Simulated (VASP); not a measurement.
# WS2 in VASP: notebook

The runs below take WS2 through single point, with PBE.

Program: VASP 6.6.1. These are calculated values, not measurements. Logs are shortened: lines on timing, memory, paths and dates and some standing lists are left out, and cuts for length are marked.

## 1. The cell of the first run

The cell holds a slab with vacuum, 3 atoms: a = 3.160 Å, b = 3.160 Å, c = 11.200 Å, α = 90.00°, β = 90.00°, γ = 120.00°.

## 2. Single point, PBE

The input, INCAR:

```
PREC = Accurate ; ENCUT = 520
EDIFF = 1E-6 ; ISMEAR = 0
SIGMA = 0.01 ; LREAL = F
LASPH = T ; NELM = 60
ALGO = Normal ; ISIF = 2
LWAVE = F ; LCHARG = T
GGA = PE ; LELF = T
LVHAR = T ; NBANDS = 20
LUSENCCL = F
```

The input, KPOINTS:

```
Automatic mesh
0
Gamma
  6 6 1
```

The input, POSCAR:

```
WS2
1.0
    3.1595867400      0.0000000000      0.0000000000
   -1.5797933700      2.7362823823      0.0000000000
    0.0000000000      0.0000000000     11.2000000000
W S
1 2
Direct
    0.3333333333      0.6666666667      0.5000000000
    0.6666666667      0.3333333333      0.6407228005
    0.6666666667      0.3333333333      0.3592771995
```

Potentials or basis: VASP PAW PBE potentials, release 64 (W_sv, S).

Launch:

```sh
> cat potpaw_PBE.64/W_sv/POTCAR potpaw_PBE.64/S/POTCAR > POTCAR
> mpirun -np 1 vasp_std > vasp.out
```

OUTCAR:

```text
PREC = Accurate
   ENCUT = 520
   EDIFF = 1E-6
   ISMEAR = 0
   LREAL = F
   LASPH = T
   NELM = 60
   ISIF = 2
   GGA = PE

 ion  position               nearest neighbor table
   1  0.333  0.667  0.500-   2 2.41   3 2.41   2 2.41   3 2.41   2 2.41   3 2.41
   2  0.667  0.333  0.641-   1 2.41   1 2.41   1 2.41
   3  0.667  0.333  0.359-   1 2.41   1 2.41   1 2.41

  LATTYP: Found a hexagonal cell.
 ALAT       =     3.1595867400
 C/A-ratio  =     3.5447673768

  Lattice vectors:

 A1 = (   3.1595867400,   0.0000000000,   0.0000000000)
 A2 = (  -1.5797933700,   2.7362823823,   0.0000000000)
 A3 = (   0.0000000000,   0.0000000000,  11.2000000000)

Analysis of symmetry for initial positions (statically):
=====================================================================
 Subroutine PRICEL returns:
 Original cell was already a primitive cell.

 Routine SETGRP: Setting up the symmetry group for a
 hexagonal supercell.

 Subroutine GETGRP returns: Found 12 space group operations
 (whereof 12 operations were pure point group operations)
 out of a pool of 24 trial point group operations.

The static configuration has the point symmetry D_3h.

Analysis of symmetry for dynamics (positions and initial velocities):
=====================================================================
 Subroutine PRICEL returns:
 Original cell was already a primitive cell.

 Routine SETGRP: Setting up the symmetry group for a
 hexagonal supercell.

 Subroutine GETGRP returns: Found 12 space group operations
 (whereof 12 operations were pure point group operations)
 out of a pool of 24 trial point group operations.

The dynamic configuration has the point symmetry D_3h.

 Subroutine INISYM returns: Found 12 space group operations
 (whereof 12 operations are pure point group operations),
 and found     1 'primitive' translations

----------------------------------------------------------------------------------------

                                     Primitive cell

  volume of cell :      96.8298

  direct lattice vectors                    reciprocal lattice vectors
     3.159586740  0.000000000  0.000000000     0.316497087  0.182729678 -0.000000000
    -1.579793370  2.736282382  0.000000000     0.000000000  0.365459357  0.000000000
[... 64 lines left out ...]
   LNONCOLLINEAR =      F non collinear calculations
   LSORBIT =      F    spin-orbit coupling
   LASPH  =      T    aspherical Exc in radial PAW
   ENCUT  =  520.0 eV  38.22 Ry    6.18 a.u.   5.87  5.87 20.82*2*pi/ulx,y,z
   NELM   =     60;   NELMIN=  2; NELMDL= -5     # of ELM steps
   EDIFF  = 0.1E-05   stopping-criterion for ELM
   LREAL  =      F    real-space projection
   EDIFFG = 0.1E-04   stopping-criterion for IOM
   NSW    =      0    number of steps for IOM
   IBRION =     -1    ionic relax: 0-MD 1-quasi-New 2-CG
   NFREE  =      0    steps in history (QN), initial steepest desc. (CG)
   ISIF   =      2    stress and relaxation
   ISYM   =      2    0-nonsym 1-usesym 2-fastsym
   POTIM  = 0.5000    time-step for ionic-motion
   TEBEG  =    0.0;   TEEND  =   0.0 temperature during run
   PSTRESS=    0.0 pullay stress
   NELECT =      26.0000    total number of electrons
   NUPDOWN=      -1.0000    fix difference up-down
   EMIN   =  10.00;   EMAX   =-10.00  energy-range for DOS
   EFERMI =   0.00;   METHOD = LEGACY
   ISMEAR =     0;   SIGMA  =   0.01  broadening in eV -4-tet -1-fermi 0-gaus
   EFERMI_NEDOS =   21; number of points for ismear=-14 and -15
   IALGO  =     38    algorithm
   IMIX   =      4    mixing-type and parameters
     AMIX     =   0.40;   BMIX     =  1.00
     AMIX_MAG =   1.60;   BMIX_MAG =  1.00
  volume/ion in A,a.u.               =      32.28       217.81
  Fermi-wavevector in a.u.,A,eV,Ry     =   1.056160  1.995852 15.176932  1.115473
  Thomas-Fermi vector in A             =   2.191385
   LORBIT       =      0    0 simple, 1 ext, 2 COOP (PROOUT), +10 PAW based schemes
   GGA     = PE    functional components
   LHFCALC =     F    Hartree Fock is set to
   AEXX    =    0.0000 exact exchange contribution
   IVDW    =     0    specifies the selected vdW correction
   LEPSILON=     F    determine dielectric tensor
   LRPA    =     F    only Hartree local field effects (RPA)
 non-spin polarized calculation
 Gauss-broadening in eV      SIGMA  =   0.01
  energy-cutoff  :      520.00
  volume of cell :       96.83
 maximum number of plane-waves:      2624
 NGX is ok and might be reduce to    24
   NGX = 11   NGY = 11   NGZ = 41

 number of electron      25.9999996 magnetization

 Free energy of the ion-electron system (eV)
  ---------------------------------------------------
  ext. energy  EPLUGINS =         0.00000000
  ---------------------------------------------------
  free energy    TOTEN  =       -23.66481493 eV

  energy without entropy =      -23.66481493  energy(sigma->0) =      -23.66481493

 E-fermi :   1.4101     XC(G=0):  -6.8393

 val. band max:        1.2204068567   @ k =   0.3333   0.3333   0.0000
 cond. band min:       3.1419397534   @ k =   0.3333   0.3333   0.0000
 fundamental gap:      1.9215328967
 Fermi energy:         1.4100776320

 k-point     1 :       0.0000    0.0000    0.0000
  band No.  band energies     occupation
      1     -72.7875      2.00000
      2     -37.0413      2.00000
      3     -36.8641      2.00000
      4     -36.8641      2.00000
      5     -13.6033      2.00000
      6     -11.9796      2.00000
[... 150 lines left out ...]
     19       8.3694      0.00000
     20      10.6196      0.00000

------------------------ aborting loop because EDIFF is reached ----------------------------------------

  FORCE on cell =-STRESS in cart. coord.  units (eV):
  Direction    XX          YY          ZZ          XY          YZ          ZX
  --------------------------------------------------------------------------------------
  -------------------------------------------------------------------------------------
  Total        0.9648613      0.9648613      0.3092106      0.0000000      0.0000000     -0.0000000
  in kB       15.9649023     15.9649023      5.1162963      0.0000000      0.0000000     -0.0000000
  external PRESSURE =      12.3487003 kB  Pullay stress =       0.0000000 kB

 VOLUME and BASIS-vectors are now :
 -----------------------------------------------------------------------------
  energy-cutoff  :      520.00
  volume of cell :       96.83
      direct lattice vectors                 reciprocal lattice vectors
     3.159586740  0.000000000  0.000000000     0.316497087  0.182729678 -0.000000000
    -1.579793370  2.736282382  0.000000000     0.000000000  0.365459357  0.000000000
     0.000000000  0.000000000 11.200000000     0.000000000 -0.000000000  0.089285714

 POSITION                                       TOTAL-FORCE (eV/Angst)
 -----------------------------------------------------------------------------------
     -0.00000      1.82419      5.60000        -0.000000      0.000000      0.000000
      1.57979      0.91209      7.17610         0.000000     -0.000000      0.105909
      1.57979      0.91209      4.02390         0.000000     -0.000000     -0.105909
 -----------------------------------------------------------------------------------
    total drift:                               -0.000000      0.000000     -0.000000

  FREE ENERGIE OF THE ION-ELECTRON SYSTEM (eV)
  ---------------------------------------------------
  free  energy   TOTEN  =       -23.6648149344 eV

  energy  without entropy=      -23.6648149344  energy(sigma->0) =      -23.66481493
```

OSZICAR:

```text
N       E                     dE             d eps       ncg     rms          rms(c)
DAV:   1     0.185626392267E+03    0.18563E+03   -0.14558E+04   336   0.116E+03
DAV:   2    -0.140678976454E+02   -0.19969E+03   -0.19208E+03   352   0.296E+02
DAV:   3    -0.248427388110E+02   -0.10775E+02   -0.10695E+02   372   0.664E+01
DAV:   4    -0.250337254251E+02   -0.19099E+00   -0.19087E+00   336   0.953E+00
DAV:   5    -0.250388866973E+02   -0.51613E-02   -0.51611E-02   368   0.161E+00    0.267E+01
DAV:   6    -0.238574328354E+02    0.11815E+01   -0.65088E+00   320   0.169E+01    0.110E+01
DAV:   7    -0.237313722737E+02    0.12606E+00   -0.16115E+00   320   0.694E+00    0.511E+00
DAV:   8    -0.236682865111E+02    0.63086E-01   -0.33286E-01   332   0.377E+00    0.110E+00
DAV:   9    -0.236662282923E+02    0.20582E-02   -0.16507E-02   352   0.821E-01    0.634E-01
DAV:  10    -0.236645270880E+02    0.17012E-02   -0.73655E-03   348   0.581E-01    0.872E-02
DAV:  11    -0.236644680822E+02    0.59006E-04   -0.84349E-04   304   0.198E-01    0.814E-02
DAV:  12    -0.236644402582E+02    0.27824E-04   -0.17095E-04   360   0.814E-02    0.268E-02
DAV:  13    -0.236646179155E+02   -0.17766E-03   -0.35746E-04   308   0.870E-02    0.299E-02
DAV:  14    -0.236647736741E+02   -0.15576E-03   -0.57517E-05   296   0.412E-02    0.265E-02
DAV:  15    -0.236648120295E+02   -0.38355E-04   -0.24646E-05   288   0.327E-02    0.121E-02
DAV:  16    -0.236648144692E+02   -0.24397E-05   -0.25085E-06   328   0.811E-03    0.339E-03
DAV:  17    -0.236648149344E+02   -0.46515E-06   -0.16613E-07   228   0.235E-03
   1 F= -.23664815E+02 E0= -.23664815E+02  d E =-.181426-159
```

It took 24 s on 1 × NVIDIA H100 80GB with 1 thread of Intel Xeon Platinum 8481C at 2.70GHz (Sapphire Rapids), shared host; peak memory 1.2 GiB.

Results:

```yaml
Free_energy: -23.6648 eV
Largest_force: 0.106 eV/Å
Band_gap_on_the_k_mesh: 1.92 eV, direct
```

Forces on the atoms (eV/Å):
```
W    0.000  0.000  0.000
S    0.000  0.000  0.106
S    0.000  0.000 -0.106
```

Levels at points of the mesh, in eV from the valence-band top:
```
           k point  band 11  band 12  band 13  band 14  band 15  band 16
(0.00, 0.00, 0.00)    -1.57    -1.57    -0.15     2.93     2.93     3.07
(0.50, 0.00, 0.00)    -2.22    -1.22    -0.96     2.95     3.37     4.06
```

Caveat: spin-orbit coupling is left out, which moves the levels of the heavy elements.

## 3. Single point, PBE

This run uses another cell than the first one, of 46.69 Å³/atom, 1.446 times its volume.

The input, INCAR:

```
SYSTEM = WS2
PREC     = Accurate       ! precision mode
ENCUT    = 520            ! plane-wave cutoff, eV
EDIFF    = 1E-7           ! SCF threshold, eV
ISMEAR   = 0              ! smearing method
SIGMA    = 0.01           ! smearing width, eV
LREAL    = .False.        ! projectors in reciprocal space
LASPH    = .True.         ! aspherical terms in the spheres
NELM     = 80             ! most SCF steps
ALGO     = Normal         ! electronic algorithm
ISIF     = 2              ! what is computed and relaxed
LWAVE    = .False.        ! write WAVECAR
LCHARG   = .True.         ! write CHGCAR
GGA      = PE             ! functional
LELF     = .True.         ! ELF
LVHAR    = .True.       
NBANDS   = 20             ! bands
LUSENCCL = .False.
```

The input, KPOINTS:

```
Automatic mesh
0
Gamma
  9 9 1
  0 0 0
```

The input, POSCAR:

```
WS2
1.0
    3.1595867400      0.0000000000      0.0000000000
   -1.5797933700      2.7362823823      0.0000000000
    0.0000000000      0.0000000000     16.2000000000
W S
1 2
Direct
    0.3333333333      0.6666666667      0.5000000000
    0.6666666667      0.3333333333      0.5972898374
    0.6666666667      0.3333333333      0.4027101626
```

Potentials or basis: VASP PAW PBE potentials, release 64 (W_sv, S).

Launch:

```sh
> cat potpaw_PBE.64/W_sv/POTCAR potpaw_PBE.64/S/POTCAR > POTCAR
> mpirun -np 1 vasp_std > vasp.out
```

Wall time 47 s (1 × NVIDIA H100 80GB with 1 thread of Intel Xeon Platinum 8481C at 2.70GHz (Sapphire Rapids), shared host); peak memory 1.2 GiB.

The run converged. Its results:

| Item | Value |
| --- | --- |
| Free energy | -23.6665 eV |
| Largest force | 0.103 eV/Å |
| Band gap on the k mesh | 1.92 eV, direct |

Forces on the atoms (eV/Å):
```
W    0.000  0.000  0.000
S    0.000  0.000  0.103
S    0.000  0.000 -0.103
```

Levels at points of the mesh, in eV from the valence-band top:
| k point | band 9 | band 10 | band 11 | band 12 | band 13 | band 14 | band 15 | band 16 | band 17 | band 18 |
| --- | --- | --- | --- | --- | --- | --- | --- | --- | --- | --- |
| (0.00, 0.00, 0.00) | -2.81 | -2.21 | -1.57 | -1.57 | -0.14 | 2.93 | 2.93 | 3.07 | 3.07 | 4.96 |

Caveat: spin-orbit coupling is left out, which moves the levels of the heavy elements.
